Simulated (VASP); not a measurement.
Method: r2SCAN meta-GGA, VASP's PBE PAW potentials (set 64) (plane waves; VASP).

VASP input:

POSCAR:
```
CoF2
1.0
  4.6452701148   0.0000000000   0.0000000000
  0.0000000000   4.6452701148   0.0000000000
  0.0000000000   0.0000000000   3.2032936688
Co F
2 4
Cart
  0.0000000000   0.0000000000   0.0000000000
  2.3226350574   2.3226350574   1.6016468344
  1.4119962741   1.4119962741   0.0000000000
  3.2332738407   3.2332738407   0.0000000000
  0.9106387833   3.7346313315   1.6016468344
  3.7346313315   0.9106387833   1.6016468344
```

File KPOINTS:
```
Automatic mesh
0
Gamma
9 9 12
0 0 0
```

**INCAR**
```
# general
SYSTEM  = CoF2
PREC    = Accurate
ENCUT   = 520
LREAL   = .False.
LASPH   = .True.
NBANDS  = 90

# electronic loop
EDIFF   = 1E-7
NELM    = 100
ALGO    = Normal
LMAXMIX = 4
LMIXTAU = .True.

# smearing
ISMEAR  = 0
SIGMA   = 0.01

# functional
METAGGA = R2SCAN

# spin
ISPIN   = 2

# output
LWAVE   = .False.
LCHARG  = .False.
LORBIT  = 10
NEDOS   = 1001

# other
LOPTICS = .True.
LPEAD   = .True.
CSHIFT  = 0.1
```

POTCAR, in this order: Co F (PBE.64 set). Program: vasp_std. The INCAR's line for the spin-polarised start is left out here.

Output of the run:

OSZICAR:
```
       N       E                     dE             d eps       ncg     rms          rms(c)
DAV:   1     0.417926769538E+03    0.41793E+03   -0.16425E+04 39768   0.596E+02
DAV:   2    -0.181376426588E+02   -0.43606E+03   -0.38283E+03 38352   0.201E+02
DAV:   3    -0.665024451383E+02   -0.48365E+02   -0.45402E+02 43478   0.672E+01
DAV:   4    -0.675770750565E+02   -0.10746E+01   -0.10682E+01 44560   0.966E+00
DAV:   5    -0.675861158961E+02   -0.90408E-02   -0.90305E-02 46752   0.861E-01    0.216E+01
DAV:   6    -0.549352315416E+02    0.12651E+02   -0.13594E+01 51684   0.271E+01    0.279E+01
DAV:   7    -0.515478117613E+02    0.33874E+01   -0.26508E+00 42666   0.998E+00    0.149E+01
DAV:   8    -0.519141554022E+02   -0.36634E+00   -0.13656E+00 42282   0.505E+00    0.844E+00
DAV:   9    -0.523223709740E+02   -0.40822E+00   -0.87994E-01 45780   0.298E+00    0.179E+00
DAV:  10    -0.523153272537E+02    0.70437E-02   -0.61975E-02 42994   0.132E+00    0.101E+00
DAV:  11    -0.523198565982E+02   -0.45293E-02   -0.22934E-02 41124   0.698E-01    0.459E-01
DAV:  12    -0.523264859106E+02   -0.66293E-02   -0.35117E-03 41558   0.255E-01    0.124E-01
DAV:  13    -0.523267153648E+02   -0.22945E-03   -0.34730E-04 44526   0.746E-02    0.502E-02
DAV:  14    -0.523268292142E+02   -0.11385E-03   -0.32054E-05 41688   0.226E-02    0.241E-02
DAV:  15    -0.523268398518E+02   -0.10638E-04   -0.10525E-05 43830   0.149E-02    0.105E-02
DAV:  16    -0.523268434546E+02   -0.36028E-05   -0.69108E-06 42368   0.869E-03    0.281E-03
DAV:  17    -0.523268440215E+02   -0.56683E-06   -0.45544E-07 42448   0.282E-03    0.127E-03
DAV:  18    -0.523268444415E+02   -0.41999E-06   -0.31887E-08 39564   0.970E-04    0.617E-04
DAV:  19    -0.523268445075E+02   -0.66022E-07   -0.77402E-09 23228   0.363E-04
   1 F= -.52326845E+02 E0= -.52326845E+02  d E =-.981839E-43  mag=     6.0000
 imaginary and real dielectric function
```

**OUTCAR**
```
------------------------ aborting loop because EDIFF is reached ----------------------------------------
  FORCE on cell =-STRESS in cart. coord.  units (eV):
  Direction    XX          YY          ZZ          XY          YZ          ZX
  --------------------------------------------------------------------------------------
  Total        0.0462815      0.0462815     -0.0554092     -0.0000000      0.0000000      0.0000000
  in kB        1.0727530      1.0727530     -1.2843207     -0.0000000      0.0000000      0.0000000
  external PRESSURE =       0.2870617 kB  Pullay stress =       0.0000000 kB
  volume of cell :       69.12
      direct lattice vectors                 reciprocal lattice vectors
     4.645270115  0.000000000  0.000000000     0.215272734  0.000000000  0.000000000
     0.000000000  4.645270115  0.000000000     0.000000000  0.215272734  0.000000000
     0.000000000  0.000000000  3.203293669     0.000000000  0.000000000  0.312178683
 POSITION                                       TOTAL-FORCE (eV/Angst)
 -----------------------------------------------------------------------------------
      0.00000      0.00000      0.00000         0.000000      0.000000      0.000000
      2.32264      2.32264      1.60165         0.000000      0.000000      0.000000
      1.41200      1.41200      0.00000         0.008230      0.008230     -0.000000
      3.23327      3.23327      0.00000        -0.008230     -0.008230      0.000000
      0.91064      3.73463      1.60165        -0.008230      0.008230      0.000000
      3.73463      0.91064      1.60165         0.008230     -0.008230      0.000000
 -----------------------------------------------------------------------------------
    total drift:                               -0.000000      0.000000     -0.000000
  FREE ENERGIE OF THE ION-ELECTRON SYSTEM (eV)
  ---------------------------------------------------
  free  energy   TOTEN  =       -52.3268445075 eV

  energy  without entropy=      -52.3268445075  energy(sigma->0) =      -52.32684451

 total charge

# of ion       s       p       d       tot
------------------------------------------
    1        0.253   0.328   7.059   7.640
    2        0.253   0.328   7.059   7.640
    3        1.738   4.398   0.000   6.135
    4        1.738   4.398   0.000   6.135
    5        1.738   4.398   0.000   6.135
    6        1.738   4.398   0.000   6.135
--------------------------------------------------
tot          7.456  18.247  14.118  39.821

 magnetization (x)

# of ion       s       p       d       tot
------------------------------------------
    1        0.018   0.017   2.740   2.775
    2        0.018   0.017   2.740   2.775
    3        0.008   0.090   0.000   0.098
    4        0.008   0.090   0.000   0.098
    5        0.008   0.090   0.000   0.098
    6        0.008   0.090   0.000   0.098
--------------------------------------------------
tot          0.067   0.396   5.480   5.943

 plasma frequency squared (from intraband transitions) (eV^2)
  --------------------------------------------------------------------------------------
       0.000       0.000       0.000
       0.000       0.000       0.000
       0.000       0.000       0.000

 plasma frequency squared (from interband transitions, int dw w eps(2)(w)) (eV^2)
  --------------------------------------------------------------------------------------
     534.880       0.000      -0.000      -0.000       0.000       0.000
      -0.000       0.000     534.880       0.000       0.000       0.000
       0.000       0.000       0.000       0.000     539.187       0.000
```
(Selected blocks of OUTCAR.)

**OUTCAR**
```
 val. band max:        2.9503810514   @ k =   0.0000   0.0000   0.5000

 cond. band min:       4.5674801407   @ k =   0.0000   0.0000   0.2500


 Fermi energy:         3.0436401505

 spin component 1

 k-point     1 :       0.0000    0.0000    0.0000
  band No.  band energies     occupation
      1     -22.6316      1.00000
      2     -21.9281      1.00000
      3     -21.9000      1.00000
      4     -21.9000      1.00000
      5      -5.2768      1.00000
      6      -4.5582      1.00000
      7      -3.8342      1.00000
      8      -3.5612      1.00000
      9      -3.5612      1.00000
     10      -2.9063      1.00000
     11      -2.8538      1.00000
     12      -2.8538      1.00000
     13      -1.7120      1.00000
     14      -1.2594      1.00000
     15      -1.2594      1.00000
     16      -0.9391      1.00000
     17      -0.6033      1.00000
     18      -0.0495      1.00000
     19       0.4317      1.00000
     20       0.6552      1.00000
     21       0.7183      1.00000
     22       0.7183      1.00000
     23       1.0210      1.00000
     24       1.9321      1.00000
     25       1.9321      1.00000
     26       2.3697      1.00000
     27       5.9277      0.00000
     28      11.5802      0.00000
     29      11.5802      0.00000
     30      12.7851      0.00000
     31      14.8406      0.00000
     32      16.2844      0.00000
     33      16.7593      0.00000
     34      17.9831      0.00000
     35      17.9831      0.00000
     36      18.5917      0.00000
     37      20.6688      0.00000
     38      21.7213      0.00000
     39      24.9064      0.00000
     40      25.8794      0.00000
     41      25.8794      0.00000
     42      26.6482      0.00000
     43      27.0080      0.00000
     44      27.0080      0.00000
     45      27.3572      0.00000
     46      27.3572      0.00000
     47      28.0214      0.00000
     48      28.8235      0.00000
     49      28.9246      0.00000
...
```

The dielectric response may not be converged in the k-mesh; for small gaps it tends to come out too large. The run starts and ends ferromagnetic, whereas real rutile CoF2 orders antiferromagnetically at low temperature. Other spin orders were not tried in this run.

The structure comes from a computed database's CoF2 entry (P4_2/mnm); how it stands against other phases isn't given here. It was relaxed first.
